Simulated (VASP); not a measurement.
```
Ca
1.0
    0.00000     2.81996     2.74206
    2.79705     0.00000     2.74206
    2.79705     2.81996     0.00000
Ca
1
Direct
  0.00000   0.00000   0.00000
```

The base run (VASP): PBE GGA, plane waves, VASP's PBE PAW potentials (set 64). Run with 400 eV cut-off, 10×10×10 Γ-centred mesh, first-order Methfessel-Paxton smearing of 0.10 eV, potentials Ca_sv.

One setting is varied; ΔE counts from the highest cut-off, ENCUT = 700. The base run took about 20 core-seconds. Times come from single runs on busy shared machines, so they are rough: good to a factor of about 2.

The pressure holds a Pulay error that falls with the cut-off, as the column shows.

```tsv
setting	cost over the base run	electronic steps	ΔE (meV/atom)	pressure (GPa)
ENCUT = 250	about 1/2	11	-15.5	-0.78
ENCUT = 200	within a factor of 2	12	-102.2	-3.70
base run	reference	10	-0.9	-0.43
ENCUT = 450	within a factor of 2	10	-0.1	-0.43
ENCUT = 500	within a factor of 2	10	-0.1	-0.43
ENCUT = 550	within a factor of 2	10	-0.2	-0.42
ENCUT = 700	within a factor of 2	10	0.0	-0.40
ENCUT = 650	about 2 times	10	-0.1	-0.40
```

Left out are runs that failed, have no time on record or changed the cell.

The compound is Ca in the fcc structure. The cell was not relaxed at this level, it is distorted from the ideal structure.
